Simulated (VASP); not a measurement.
# KBr: convergence, excited state by fixed occupations

KBr, molecule in box, 2 atoms in the cell. PBE, excited states by fixed occupations; PAW potentials K_sv, Br (PBE set). VASP 6.6.1.

Wanted: vertical excitation within 0.03 eV; triplet within 0.03 eV.

Electron moved: highest filled to lowest empty level.

POSCAR of the starting run:
```
KBr
1.0
   10.4250000000      0.0000000000      0.0000000000
    0.0000000000      9.1590000000      0.0000000000
    0.0000000000      0.0000000000      9.8230000000
K Br
1 1
Direct
    0.6162885500      0.4530963400      0.5622384900
    0.3837114500      0.5469036600      0.4377615100
```

The series start from Algorithm at fixed occupations: Damped, LDIAG false; Cutoff (eV): 430; SCF threshold (eV): 1e-5; Vacuum (Å): 8. Each series keeps the choices made before it, and each single choice may use up half of a tolerance. Times cover all steps of a run.

## Algorithm at fixed occupations

| Algorithm at fixed occupations | Vertical excitation (eV) | Triplet (eV) |
|---|---|---|
| Damped, LDIAG false | 4.225 | 4.201 |
| All, LDIAG false | 4.225 | 4.201 |
| VeryFast, LDIAG false | 4.227 | 4.201 |
| Normal | 4.227 | 4.203 |

Chosen: Damped, LDIAG false.

## Cutoff (eV)

| Cutoff (eV) | Vertical excitation (eV) | Triplet (eV) |
|---|---|---|
| 300 | 4.226 | 4.203 |
| 360 | 4.225 | 4.202 |
| 430 | 4.225 | 4.201 |
| 520 | 4.225 | 4.201 |
| 650 (reference) | 4.224 | 4.201 |

Chosen: 300, the loosest value from which every tighter one stays within half of the tolerance.

## SCF threshold (eV)

| SCF threshold (eV) | Vertical excitation (eV) | Triplet (eV) |
|---|---|---|
| 0.0001 | 4.226 | 4.203 |
| 1e-5 | 4.226 | 4.203 |
| 1e-6 (reference) | 4.226 | 4.203 |

Chosen: 0.0001.

## Vacuum (Å)

| Vacuum (Å) | Vertical excitation (eV) | Triplet (eV) |
|---|---|---|
| 6 | 3.949 | 3.922 |
| 8 | 4.226 | 4.203 |
| 10 | 4.290 | 4.268 |
| 12 (reference) | 4.294 | 4.272 |

Chosen: 10.

## All choices together

| Input | Vertical excitation (eV) | Triplet (eV) |
|---|---|---|
| fixed occupations from random orbitals, ALGO = Normal, at the starting cutoff and vacuum (naive) | 4.234 | 4.204 |
| chosen settings | 4.290 | 4.268 |
| reference settings throughout | 4.293 | 4.270 |

The tolerance is met.

## The input

INCAR.step1:
```
SYSTEM = KBr
PREC     = Accurate       ! precision mode
ENCUT    = 300            ! plane-wave cutoff, eV
EDIFF    = 1E-4           ! SCF threshold, eV
NELM     = 200            ! most SCF steps
ALGO     = Normal         ! electronic algorithm
ISMEAR   = 0              ! smearing method
SIGMA    = 0.01           ! smearing width, eV
LREAL    = .False.        ! projectors in reciprocal space
LASPH    = .True.         ! aspherical terms in the spheres
LMAXMIX  = 4              ! l up to which the mixer works
LORBIT   = 11             ! projections on sites
LWAVE    = .True.         ! write WAVECAR
LCHARG   = .False.        ! write CHGCAR
GGA      = PE             ! functional
ISYM     = 0            
ISPIN    = 2              ! spin polarisation
MAGMOM   = 2*0            ! initial moments
NBANDS   = 16             ! bands
NUPDOWN  = 0              ! fixed moment
```

INCAR.step2, as INCAR.step1 but for:
```
- NELM = 200
- ALGO = Normal
- ISMEAR = 0
- LWAVE = .True.
- NUPDOWN = 0
+ NELM = 300
+ ALGO = Damped
+ ISMEAR = -2
+ LWAVE = .False.
+ ISTART = 1
+ TIME = 0.4
+ LDIAG = .False.
+ FERWE = 8*1 8*0
+ FERDO = 7*1 1*0 1*1 7*0
```

INCAR.step3, as INCAR.step2 but for:
```
- FERWE = 8*1 8*0
- FERDO = 7*1 1*0 1*1 7*0
+ FERWE = 9*1 7*0
+ FERDO = 7*1 9*0
```

KPOINTS:
```
k-points
0
Gamma
  1 1 1
```

POSCAR:
```
KBr
1.0
   12.4250000000      0.0000000000      0.0000000000
    0.0000000000     11.1590000000      0.0000000000
    0.0000000000      0.0000000000     11.8230000000
K Br
1 1
Direct
    0.5975693200      0.4615026200      0.5517098400
    0.4024306800      0.5384973800      0.4482901600
```

Commands (each step's output is kept before the next begins):
```
cat potpaw_PBE.64/K_sv/POTCAR potpaw_PBE.64/Br/POTCAR > POTCAR
cp INCAR.step1 INCAR
mpirun -np 4 vasp_gam > vasp.out
cp WAVECAR WAVECAR.0
cp INCAR.step2 INCAR
mpirun -np 4 vasp_gam > vasp.out
cp WAVECAR.0 WAVECAR
cp INCAR.step3 INCAR
mpirun -np 4 vasp_gam > vasp.out
```

Limits: The excited determinant mixes singlet and triplet.

The chosen input took VASP 6.6.1 100 s on 4 cores (Intel Xeon Platinum 8259CL @ 2.50GHz (Skylake/Cascade Lake)), a shared host.
